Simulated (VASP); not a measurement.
Data:

```xyz
2
Lattice="1.4481 -2.5081 0.0000 1.4481 2.5081 0.0000 0.0000 0.0000 5.3739" Properties=species:S:1:pos:R:3 pbc="T T T"
Cd     1.4481     0.8361     1.3435
Cd     1.4481    -0.8361     4.0304
```

The numbers are results of LDA (Ceperley-Alder, Perdew-Zunger), VASP's LDA PAW potentials (set 64) (plane waves; VASP), not measurements. Numerical set-up: 520 eV cut-off, 14×14×7 Γ-centred mesh, first-order Methfessel-Paxton smearing of 0.10 eV, potentials Cd.

Task: The ions and cell shape at fixed volume are relaxed. Predict the relaxed structure.

Result: 
```xyz
2
Lattice="1.4749 -2.5547 0.0000 1.4749 2.5547 0.0000 0.0000 0.0000 5.1800" Properties=species:S:1:pos:R:3 pbc="T T T"
Cd     1.4749     0.8516     1.2950
Cd     1.4749    -0.8516     3.8850
```
Space group P6_3/mmc (194), at a tolerance of 0.03 Å.

Task: How much energy does the relaxation gain?

Result: The energy (σ→0) changes by -4.8 meV/atom, in 8 ionic steps.

```
step  E(σ→0) (eV)  max force (eV/Å)  pressure (GPa)  volume (Å³)
----  -----------  ----------------  --------------  -----------
1         -3.0216             0.000            2.62        39.04
2         -3.0271             0.000            2.22        39.04
3         -3.0290             0.000            2.03        39.04
4         -3.0303             0.000            1.75        39.04
5         -3.0270             0.000            1.52        39.04
6         -3.0312             0.000            1.68        39.04
7         -3.0304             0.000            1.58        39.04
8         -3.0313             0.000            1.65        39.04
```

The compound is Cd in the hcp structure. This cell is one point of a volume scan, at 0.97 of the reference volume. Symmetry was kept, so distortions that lower it aren't found.
